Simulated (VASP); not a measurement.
# SnPbO2 (Immm) in VASP: notebook

SnPbO2 is run at these levels: PBE; tasks: single point.

All numbers are computed with VASP 6.6.1; they aren't measurements. Logs are shortened: lines on timing, memory, paths and dates and some standing lists are left out, and cuts for length are marked.

## (1) The cell of the first run

The structure is orthorhombic, space group Immm (No. 71). Conventional cell: a = 3.168 Å, b = 6.437 Å, c = 7.645 Å, α = 90.00°, β = 90.00°, γ = 90.00°. Within 2.8 Å of Sn (site symmetry mmm) lie 4 O at 2.10 Å. Pb (site symmetry mmm) has 2 O at 2.45 Å and 2 Pb at 3.17 Å and 2 Sn at 3.22 Å within 3.3 Å. Within 2.8 Å of O (site symmetry mm2) lie 2 Sn at 2.10 Å and 1 Pb at 2.45 Å and 1 O at 2.74 Å.

The cell was generated, and may not be a known phase.

## (2) Single point, PBE

File INCAR:

```
SYSTEM = SnPbO2
  PREC = Accurate
  ENCUT = 600
  EDIFF = 1E-6
  ISMEAR = 0
  SIGMA = 0.15
  LREAL = .False.
  LASPH = .True.
  NELM = 120
  ALGO = Normal
  ISIF = 2
  LWAVE = .False.
  LCHARG = .False.
  GGA = PE
  NBANDS = 28
  GGA_COMPAT = .False.
```

File KPOINTS:

```
regular mesh
0
Gamma
  4 4 4
  0 0 0
```

File POSCAR:

```
SnPbO2
1.0
   -3.2183227156      1.5838662479      3.8226871428
    3.2183227156     -1.5838662479      3.8226871428
    3.2183227156      1.5838662479     -3.8226871428
Sn Pb O
1 1 2
Direct
    0.0000000000      0.5000000000      0.5000000000
    0.0000000000      0.0000000000      0.0000000000
    0.6794461181      0.6794461181      0.0000000000
    0.3205538819      0.3205538819      0.0000000000
```

Potentials or basis: VASP PAW PBE potentials, release 64 (Sn_d, Pb_d, O).

On the command line:

```sh
$ cat potpaw_PBE.64/Sn_d/POTCAR potpaw_PBE.64/Pb_d/POTCAR potpaw_PBE.64/O/POTCAR > POTCAR
$ mpirun -np 1 vasp_std > vasp.out
```

OUTCAR:

```text
SYSTEM = SnPbO2
   PREC = Accurate
   ENCUT = 600
   EDIFF = 1E-6
   ISMEAR = 0
   LREAL = .False.
   LASPH = .True.
   NELM = 120
   ISIF = 2
   GGA = PE

 ion  position               nearest neighbor table
   1  0.000  0.500  0.500-   3 2.10   4 2.10   3 2.10   4 2.10   2 3.22   2 3.22
   2  0.000  0.000  0.000-   3 2.45   4 2.45   1 3.22   1 3.22
   3  0.679  0.679  0.000-   1 2.10   1 2.10   2 2.45
   4  0.321  0.321  0.000-   1 2.10   1 2.10   2 2.45

  LATTYP: Found a body centered orthorhombic cell.
 ALAT       =     3.1677324958
 B/A-ratio  =     2.0319409672
 C/A-ratio  =     2.4135163862

  Lattice vectors:

 A1 = (   3.2183227156,   1.5838662479,   3.8226871428)
 A2 = (  -3.2183227156,  -1.5838662479,   3.8226871428)
 A3 = (   3.2183227156,  -1.5838662479,  -3.8226871428)

Analysis of symmetry for initial positions (statically):
=====================================================================
 Subroutine PRICEL returns:
 Original cell was already a primitive cell.

 Routine SETGRP: Setting up the symmetry group for a
 body centered orthorhombic supercell.

 Subroutine GETGRP returns: Found  8 space group operations
 (whereof  8 operations were pure point group operations)
 out of a pool of  8 trial point group operations.

The static configuration has the point symmetry D_2h.

Analysis of symmetry for dynamics (positions and initial velocities):
=====================================================================
 Subroutine PRICEL returns:
 Original cell was already a primitive cell.

 Routine SETGRP: Setting up the symmetry group for a
 body centered orthorhombic supercell.

 Subroutine GETGRP returns: Found  8 space group operations
 (whereof  8 operations were pure point group operations)
 out of a pool of  8 trial point group operations.

The dynamic configuration has the point symmetry D_2h.

 Subroutine INISYM returns: Found  8 space group operations
 (whereof  8 operations are pure point group operations),
 and found     1 'primitive' translations

----------------------------------------------------------------------------------------

                                     Primitive cell

  volume of cell :      77.9430

  direct lattice vectors                    reciprocal lattice vectors
    -3.218322716  1.583866248  3.822687143     0.000000000  0.315683222  0.130798044
     3.218322716 -1.583866248  3.822687143     0.155360430  0.000000000  0.130798044
     3.218322716  1.583866248 -3.822687143     0.155360430  0.315683222  0.000000000

  length of vectors
     5.242057839  5.242057839  5.242057839     0.341707513  0.203088629  0.351841953

  position of ions in fractional coordinates (direct lattice)
     0.000000000  0.500000000  0.500000000
     0.000000000  0.000000000  0.000000000
     0.679446118  0.679446118  0.000000000
     0.320553882  0.320553882  0.000000000

  ion indices of the primitive-cell ions
   primitive index   ion index
                 1           1
                 2           2
                 3           3
                 4           4

----------------------------------------------------------------------------------------

 KPOINTS: regular mesh

Automatic generation of k-mesh.
 Grid dimensions read from file:
 generate k-points for:    4    4    4

 Generating k-lattice:

  Cartesian coordinates                     Fractional coordinates (reciprocal lattice)
     0.000000000  0.078920805  0.032699511     0.250000000  0.000000000  0.000000000
     0.038840107  0.000000000  0.032699511     0.000000000  0.250000000  0.000000000
     0.038840107  0.078920805  0.000000000     0.000000000  0.000000000  0.250000000

  Length of vectors
     0.085426878  0.050772157  0.087960488

  Shift w.r.t. Gamma in fractional coordinates (k-lattice)
     0.000000000  0.000000000  0.000000000

 Subroutine IBZKPT returns following result:
 ===========================================

 Found     18 irreducible k-points:

 Following reciprocal coordinates:
            Coordinates               Weight
  0.000000  0.000000  0.000000      1.000000
  0.250000  0.000000  0.000000      4.000000
  0.500000  0.000000  0.000000      2.000000
  0.000000  0.250000  0.000000      4.000000
  0.250000  0.250000  0.000000      8.000000
  0.500000  0.250000 -0.000000      8.000000
[... 10 lines left out ...]
 -0.250000 -0.250000  0.250000      2.000000
  0.500000  0.500000  0.500000      1.000000
   k-points           NKPTS =     18   k-points in BZ     NKDIM =     18   number of bands    NBANDS=     28
   number of dos      NEDOS =    301   number of ions     NIONS =      4
   total plane-waves  NPLWV =  74088
   dimension x,y,z NGX =    42 NGY =   42 NGZ =   42
   dimension x,y,z NGXF=    84 NGYF=   84 NGZF=   84
   ions per type =               1   1   2
   NGX,Y,Z   is equivalent  to a cutoff of  13.32, 13.32, 13.32 a.u.
   NGXF,Y,Z  is equivalent  to a cutoff of  26.64, 26.64, 26.64 a.u.
 SYSTEM =  SnPbO2
   PREC   = accura    normal or accurate (medium, high low for compatibility)
   ISTART =      0    job   : 0-new  1-cont  2-samecut
   ICHARG =      2    charge: 1-file 2-atom 10-const
   ISPIN  =      1    spin polarized calculation?
   LNONCOLLINEAR =      F non collinear calculations
   LSORBIT =      F    spin-orbit coupling
   LASPH  =      T    aspherical Exc in radial PAW
   ENCUT  =  600.0 eV  44.10 Ry    6.64 a.u.  10.47 10.47 10.47*2*pi/ulx,y,z
   NELM   =    120;   NELMIN=  2; NELMDL= -5     # of ELM steps
   EDIFF  = 0.1E-05   stopping-criterion for ELM
   LREAL  =      F    real-space projection
   EDIFFG = 0.1E-04   stopping-criterion for IOM
   NSW    =      0    number of steps for IOM
   IBRION =     -1    ionic relax: 0-MD 1-quasi-New 2-CG
   NFREE  =      0    steps in history (QN), initial steepest desc. (CG)
   ISIF   =      2    stress and relaxation
   ISYM   =      2    0-nonsym 1-usesym 2-fastsym
   POTIM  = 0.5000    time-step for ionic-motion
   TEBEG  =    0.0;   TEEND  =   0.0 temperature during run
   PSTRESS=    0.0 pullay stress
   NELECT =      40.0000    total number of electrons
   NUPDOWN=      -1.0000    fix difference up-down
   EMIN   =  10.00;   EMAX   =-10.00  energy-range for DOS
   EFERMI =   0.00;   METHOD = LEGACY
   ISMEAR =     0;   SIGMA  =   0.15  broadening in eV -4-tet -1-fermi 0-gaus
   EFERMI_NEDOS =   21; number of points for ismear=-14 and -15
   IALGO  =     38    algorithm
   IMIX   =      4    mixing-type and parameters
     AMIX     =   0.40;   BMIX     =  1.00
     AMIX_MAG =   1.60;   BMIX_MAG =  1.00
  volume/ion in A,a.u.               =      19.49       131.50
  Fermi-wavevector in a.u.,A,eV,Ry     =   1.310698  2.476860 23.373837  1.717929
  Thomas-Fermi vector in A             =   2.441210
   LORBIT       =      0    0 simple, 1 ext, 2 COOP (PROOUT), +10 PAW based schemes
   GGA     = PE    functional components
   LHFCALC =     F    Hartree Fock is set to
   AEXX    =    0.0000 exact exchange contribution
   IVDW    =     0    specifies the selected vdW correction
   LEPSILON=     F    determine dielectric tensor
   LRPA    =     F    only Hartree local field effects (RPA)
 non-spin polarized calculation
 Gauss-broadening in eV      SIGMA  =   0.15
  energy-cutoff  :      600.00
  volume of cell :       77.94
 maximum number of plane-waves:      2625
 NGX is ok and might be reduce to    42
   NGX = 21   NGY = 21   NGZ = 21

 number of electron      40.0000002 magnetization

 Free energy of the ion-electron system (eV)
  ---------------------------------------------------
  ext. energy  EPLUGINS =         0.00000000
  ---------------------------------------------------
  free energy    TOTEN  =       -20.80363169 eV

  energy without entropy =      -20.79055553  energy(sigma->0) =      -20.79709361

 E-fermi :   5.5197     XC(G=0):  -9.8440

 val. band max:        5.2970325964   @ k =  -0.2500  -0.2500   0.2500
 cond. band min:       5.5318171397   @ k =   0.5000   0.5000   0.2500
 fundamental gap:      0.2347845434
 Fermi energy:         5.5197418553

 k-point     1 :       0.0000    0.0000    0.0000
  band No.  band energies     occupation
      1     -16.5145      2.00000
      2     -16.0205      2.00000
      3     -15.9635      2.00000
      4     -15.9518      2.00000
      5     -15.9363      2.00000
      6     -13.0549      2.00000
[... 20 lines left out ...]
     27      14.0287      0.00000
     28      15.7752      0.00000

 k-point     2 :       0.2500    0.0000    0.0000
  band No.  band energies     occupation
      1     -16.3352      2.00000
      2     -16.2825      2.00000
      3     -16.0110      2.00000
      4     -15.9861      2.00000
      5     -15.8905      2.00000
      6     -12.9275      2.00000
[... 20 lines left out ...]
     27      13.7942      0.00000
     28      14.8988      0.00000

 k-point     3 :       0.5000    0.0000    0.0000
  band No.  band energies     occupation
      1     -16.6400      2.00000
      2     -16.0996      2.00000
      3     -16.0354      2.00000
      4     -16.0016      2.00000
      5     -15.7535      2.00000
      6     -12.7555      2.00000
[... 20 lines left out ...]
     27      13.7822      0.00000
     28      14.4342      0.00000

 k-point     4 :       0.0000    0.2500    0.0000
  band No.  band energies     occupation
      1     -16.5122      2.00000
      2     -16.0195      2.00000
      3     -15.9630      2.00000
      4     -15.9517      2.00000
      5     -15.9361      2.00000
      6     -12.9877      2.00000
[... 392 lines left out ...]
     27      14.4252      0.00000
     28      14.9230      0.00000

 k-point    17 :      -0.2500   -0.2500    0.2500
  band No.  band energies     occupation
      1     -16.5119      2.00000
      2     -16.0189      2.00000
      3     -15.9634      2.00000
      4     -15.9515      2.00000
      5     -15.9362      2.00000
      6     -12.8950      2.00000
[... 20 lines left out ...]
     27      15.4259      0.00000
     28      16.1433      0.00000

 k-point    18 :       0.5000    0.5000    0.5000
  band No.  band energies     occupation
      1     -16.5147      2.00000
      2     -16.0174      2.00000
      3     -15.9636      2.00000
      4     -15.9513      2.00000
      5     -15.9361      2.00000
      6     -12.9800      2.00000
[... 20 lines left out ...]
     27      15.7254      0.00000
     28      15.9001      0.00000

------------------------ aborting loop because EDIFF is reached ----------------------------------------

  FORCE on cell =-STRESS in cart. coord.  units (eV):
  Direction    XX          YY          ZZ          XY          YZ          ZX
  --------------------------------------------------------------------------------------
  -------------------------------------------------------------------------------------
  Total        0.0926973      0.1466967      0.1424189     -0.0000000      0.0000000      0.0000000
  in kB        1.9054643      3.0154635      2.9275298     -0.0000000      0.0000000      0.0000000
  external PRESSURE =       2.6161525 kB  Pullay stress =       0.0000000 kB

 VOLUME and BASIS-vectors are now :
 -----------------------------------------------------------------------------
  energy-cutoff  :      600.00
  volume of cell :       77.94
      direct lattice vectors                 reciprocal lattice vectors
    -3.218322716  1.583866248  3.822687143     0.000000000  0.315683222  0.130798044
     3.218322716 -1.583866248  3.822687143     0.155360430  0.000000000  0.130798044
     3.218322716  1.583866248 -3.822687143     0.155360430  0.315683222  0.000000000

 POSITION                                       TOTAL-FORCE (eV/Angst)
 -----------------------------------------------------------------------------------
      3.21832      0.00000      0.00000        -0.000000      0.000000      0.000000
      0.00000      0.00000      0.00000        -0.000000      0.000000      0.000000
      0.00000      0.00000      5.19462        -0.000000     -0.000000      0.060251
      0.00000      0.00000      2.45075         0.000000      0.000000     -0.060251
 -----------------------------------------------------------------------------------
    total drift:                                0.000000     -0.000000      0.000000

  FREE ENERGIE OF THE ION-ELECTRON SYSTEM (eV)
  ---------------------------------------------------
  free  energy   TOTEN  =       -20.8036316865 eV

  energy  without entropy=      -20.7905555283  energy(sigma->0) =      -20.79709361
```

Run time: 87 s. Hardware: 1 thread of Intel Xeon 8481C, shared host; peak memory 0.28 GiB.

What came out:

- Free energy: -20.8036 eV
- Pressure: 0.3 GPa
- Largest force: 0.060 eV/Å
- Band gap on the k mesh: zero (bands 20 and 21 overlap by 0.86 eV)

Forces in eV/Å, atoms in the order of the input:
```
Sn   0.000  0.000  0.000
Pb   0.000  0.000  0.000
O    0.000  0.000  0.060
O    0.000  0.000 -0.060
```

Levels at points of the mesh, in eV from the Fermi level:
```tsv
k point	band 17	band 18	band 19	band 20	band 21	band 22	band 23	band 24
(0.00, 0.00, 0.00)	-3.79	-3.11	-2.42	-0.89	0.93	3.85	5.32	7.24
(0.50, 0.00, 0.00)	-2.79	-2.64	-1.61	-1.33	-0.45	2.00	4.47	6.41
(0.00, 0.50, 0.00)	-3.19	-2.42	-2.21	-1.39	2.06	3.12	4.37	4.44
(0.50, 0.50, 0.00)	-3.12	-3.10	-2.41	-1.57	0.78	2.86	4.99	5.09
(0.50, 0.50, 0.50)	-3.89	-2.34	-2.18	0.36	0.36	1.67	6.44	7.08
```

Caveat: the k points lie up to 0.54 Å⁻¹ apart, too coarse for converged energies and pressures of a metal; spin-orbit coupling is left out, which moves the levels of the heavy elements.

## (3) Single point, PBE

This run uses another cell than the first one, of 21.28 Å³/atom.

File INCAR:

```
SYSTEM = SnPbO2
PREC = Accurate
ENCUT = 600
EDIFF = 1E-6
ISMEAR = 0
SIGMA = 0.15
LREAL = .False.
LASPH = .True.
NELM = 120
ALGO = Normal
ISIF = 2
LWAVE = .False.
LCHARG = .False.
GGA = PE
NBANDS = 28
GGA_COMPAT = .False.
```

File KPOINTS:

```
Automatic mesh
0
Gamma
  4 4 4
  0 0 0
```

File POSCAR:

```
SnPbO2
1.0
   -3.2617537884      1.7802283273      3.6649070005
    3.2617537884     -1.7802283273      3.6649070005
    3.2617537884      1.7802283273     -3.6649070005
Sn Pb O
1 1 2
Direct
    0.5000000000      0.5000000000      0.0000000000
    0.5000000000      0.0000000000      0.5000000000
    0.7813448140      0.7813448140      0.0000000000
    0.2186551860      0.2186551860      0.0000000000
```

Potentials or basis: VASP PAW PBE potentials, release 64 (Sn_d, Pb_d, O).

On the command line:

```sh
$ cat potpaw_PBE.64/Sn_d/POTCAR potpaw_PBE.64/Pb_d/POTCAR potpaw_PBE.64/O/POTCAR > POTCAR
$ mpirun -np 1 vasp_std > vasp.out
```

Wall time 79 s (1 thread of Intel Xeon 8481C, shared host); peak memory 0.28 GiB.

It converged, with:

```yaml
Free_energy: -19.8696 eV
Pressure: 0.1 GPa
Largest_force: 0.022 eV/Å
Band_gap_on_the_k_mesh: zero (bands 20 and 21 overlap by 0.28 eV)
```

Forces on the atoms (eV/Å):
```
Sn   0.000  0.000  0.000
Pb   0.000  0.000  0.000
O    0.000  0.000  0.022
O    0.000  0.000 -0.022
```

Stress tensor (GPa, compression positive):
```
 0.17  0.00  0.00
 0.00 -0.21  0.00
 0.00  0.00  0.43
```

Levels at points of the mesh, in eV from the Fermi level:
```tsv
k point	band 17	band 18	band 19	band 20	band 21	band 22	band 23	band 24
(0.00, 0.00, 0.00)	-2.37	-1.93	-1.70	-1.38	1.19	4.51	4.78	7.33
(0.50, 0.00, 0.00)	-2.49	-1.92	-0.35	-0.13	0.30	1.09	4.29	5.98
(0.00, 0.50, 0.00)	-2.51	-1.86	-1.56	-0.64	2.37	3.08	4.58	5.64
(0.50, 0.50, 0.00)	-2.25	-1.81	-1.72	-1.43	0.99	3.58	3.71	4.59
(0.50, 0.50, 0.50)	-2.82	-1.56	-1.37	0.29	0.97	2.25	5.68	7.04
```

Caveat: the k points lie up to 0.49 Å⁻¹ apart; semilocal functionals underestimate gaps, and a narrow one can read as zero; spin-orbit coupling is left out, which moves the levels of the heavy elements.

The gap in the log of VASP goes by the Fermi energy; the results here count the filled bands.